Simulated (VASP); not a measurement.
All values below come from PW91 GGA, VASP's PBE PAW potentials (set 64) (plane waves; VASP).

VASP ran on this input.

File POSCAR:
```
Ni3Al
1
    3.6053488336     0.0000000000     0.0000000000
    0.0000000000     3.6053488336     0.0000000000
    0.0000000000     0.0000000000     3.6053488336
Al Ni
1 3
Direct
  0.0000000000   0.0000000000   0.0000000000
  0.0000000000   0.5000000000   0.5000000000
  0.5000000000   0.0000000000   0.5000000000
  0.5000000000   0.5000000000   0.0000000000
```

### KPOINTS
```
Automatic mesh
0
G
  9 9 9
```

**INCAR**
```
SYSTEM = Ni3Al
PREC = Accurate; ENCUT = 520; LREAL = .FALSE.
LASPH = .TRUE.
EDIFF = 1E-7; NELM = 100; ALGO = Normal
LMAXMIX = 4
ISMEAR = 1; SIGMA = 0.1
GGA = 91
MAGMOM = -0.0 0.2 0.2 0.2
ISPIN = 2
ISIF = 2
LWAVE = .FALSE.; LCHARG = .FALSE.; LORBIT = 10
```

POTCAR, in this order: Al Ni (PBE.64 set). Program: vasp_std.

Output of the run:

### OUTCAR
```
 ion  position               nearest neighbor table
   1  0.000  0.000  0.000-   2 2.55   3 2.55   4 2.55   2 2.55   3 2.55   2 2.55   4 2.55   2 2.55
                             3 2.55   4 2.55   3 2.55   4 2.55
   2  0.000  0.500  0.500-   1 2.55   3 2.55   4 2.55   1 2.55   4 2.55   1 2.55   3 2.55   1 2.55
                             3 2.55   4 2.55   4 2.55   3 2.55
   3  0.500  0.000  0.500-   1 2.55   2 2.55   4 2.55   1 2.55   4 2.55   2 2.55   4 2.55   4 2.55
                             1 2.55   2 2.55   1 2.55   2 2.55
   4  0.500  0.500  0.000-   1 2.55   2 2.55   3 2.55   2 2.55   3 2.55   1 2.55   3 2.55   3 2.55
                             1 2.55   2 2.55   2 2.55   1 2.55
  LATTYP: Found a simple cubic cell.
 ALAT       =     3.6053488336
 Subroutine PRICEL returns:
 Original cell was already a primitive cell.
 Subroutine GETGRP returns: Found 48 space group operations
The static configuration has the point symmetry O_h .
The dynamic configuration has the point symmetry O_h .
The overall configuration has the point symmetry O_h .
 Subroutine INISYM returns: Found 48 space group operations
 Subroutine IBZKPT returns following result:
 Found     35 irreducible k-points:

 Following reciprocal coordinates:
            Coordinates               Weight
  0.000000  0.000000  0.000000      1.000000
  0.111111  0.000000  0.000000      6.000000
...
```

**OSZICAR**
```
       N       E                     dE             d eps       ncg     rms          rms(c)
DAV:   1     0.190917456611E+03    0.19092E+03   -0.14574E+04  2800   0.206E+03
DAV:   2    -0.150381581407E+02   -0.20596E+03   -0.19906E+03  2800   0.369E+02
DAV:   3    -0.255154343117E+02   -0.10477E+02   -0.95309E+01  3072   0.110E+02
DAV:   4    -0.257788617874E+02   -0.26343E+00   -0.25996E+00  3224   0.158E+01
DAV:   5    -0.257869375498E+02   -0.80758E-02   -0.80677E-02  3400   0.257E+00    0.187E+01
DAV:   6    -0.273107712283E+02   -0.15238E+01   -0.75293E+01  3172   0.140E+02    0.215E+01
DAV:   7    -0.218438040157E+02    0.54670E+01   -0.21557E+01  3112   0.757E+01    0.203E+00
DAV:   8    -0.218415635892E+02    0.22404E-02   -0.51344E-01  3060   0.592E+00    0.142E+00
DAV:   9    -0.218194038245E+02    0.22160E-01   -0.53100E-02  3624   0.330E+00    0.667E-01
DAV:  10    -0.218202035178E+02   -0.79969E-03   -0.16261E-03  3172   0.447E-01    0.657E-01
DAV:  11    -0.218205600088E+02   -0.35649E-03   -0.87347E-05  4064   0.104E-01    0.670E-01
DAV:  12    -0.218130001128E+02    0.75599E-02   -0.34282E-02  3380   0.319E+00    0.416E-01
DAV:  13    -0.218136793901E+02   -0.67928E-03   -0.26454E-03  3204   0.938E-01    0.264E-01
DAV:  14    -0.218134259146E+02    0.25348E-03   -0.16535E-03  3500   0.690E-01    0.174E-01
DAV:  15    -0.218134857074E+02   -0.59793E-04   -0.99077E-04  3436   0.599E-01    0.856E-02
DAV:  16    -0.218134329066E+02    0.52801E-04   -0.17931E-04  3368   0.261E-01    0.138E-02
DAV:  17    -0.218134399404E+02   -0.70338E-05   -0.10353E-05  3352   0.576E-02    0.183E-02
DAV:  18    -0.218134361732E+02    0.37673E-05   -0.89937E-06  3440   0.520E-02    0.268E-03
DAV:  19    -0.218134367059E+02   -0.53277E-06   -0.12413E-06  3004   0.146E-02    0.134E-03
DAV:  20    -0.218134366213E+02    0.84653E-07   -0.36667E-08  1516   0.320E-03
   1 F= -.21813437E+02 E0= -.21813361E+02  d E =-.226662E-03  mag=     0.0001
```

File OUTCAR:
```
------------------------ aborting loop because EDIFF is reached ----------------------------------------
  FORCE on cell =-STRESS in cart. coord.  units (eV):
  Direction    XX          YY          ZZ          XY          YZ          ZX
  --------------------------------------------------------------------------------------
  Total       -1.6116870     -1.6116870     -1.6116870     -0.0000000      0.0000000      0.0000000
  in kB      -55.0997232    -55.0997232    -55.0997232     -0.0000000      0.0000000      0.0000000
  external PRESSURE =     -55.0997232 kB  Pullay stress =       0.0000000 kB
  volume of cell :       46.86
      direct lattice vectors                 reciprocal lattice vectors
     3.605348834  0.000000000  0.000000000     0.277365671  0.000000000  0.000000000
     0.000000000  3.605348834  0.000000000     0.000000000  0.277365671  0.000000000
     0.000000000  0.000000000  3.605348834     0.000000000  0.000000000  0.277365671
 POSITION                                       TOTAL-FORCE (eV/Angst)
 -----------------------------------------------------------------------------------
      0.00000      0.00000      0.00000         0.000000      0.000000      0.000000
      0.00000      1.80267      1.80267         0.000000      0.000000      0.000000
      1.80267      0.00000      1.80267         0.000000      0.000000      0.000000
      1.80267      1.80267      0.00000         0.000000      0.000000      0.000000
 -----------------------------------------------------------------------------------
    total drift:                                0.000000      0.000000      0.000000
  FREE ENERGIE OF THE ION-ELECTRON SYSTEM (eV)
  ---------------------------------------------------
  free  energy   TOTEN  =       -21.8134366213 eV

  energy  without entropy=      -21.8132099597  energy(sigma->0) =      -21.81336107

 total charge

# of ion       s       p       d       tot
------------------------------------------
    1        0.403   0.376   0.000   0.779
    2        0.478   0.480   8.381   9.339
    3        0.478   0.480   8.381   9.339
    4        0.478   0.480   8.381   9.339
--------------------------------------------------
tot          1.837   1.817  25.142  28.796

 magnetization (x)

# of ion       s       p       d       tot
------------------------------------------
    1        0.000  -0.000   0.000  -0.000
    2       -0.000  -0.000   0.000   0.000
    3       -0.000  -0.000   0.000   0.000
    4       -0.000  -0.000   0.000   0.000
--------------------------------------------------
tot         -0.000  -0.000   0.000   0.000
```
(Selected blocks of OUTCAR.)

The compound is Ni3Al in the L1_2 structure. From small starting moments of 0.2 μB on each Ni, the run fell to a non-magnetic solution, so the energy and pressure belong to that state. Ni3Al is a weak ferromagnet, and GGAs usually find it ferromagnetic too; a run from larger starting moments is needed to look for that state. This cell is one point of a volume scan, at 1.03 of the reference volume.
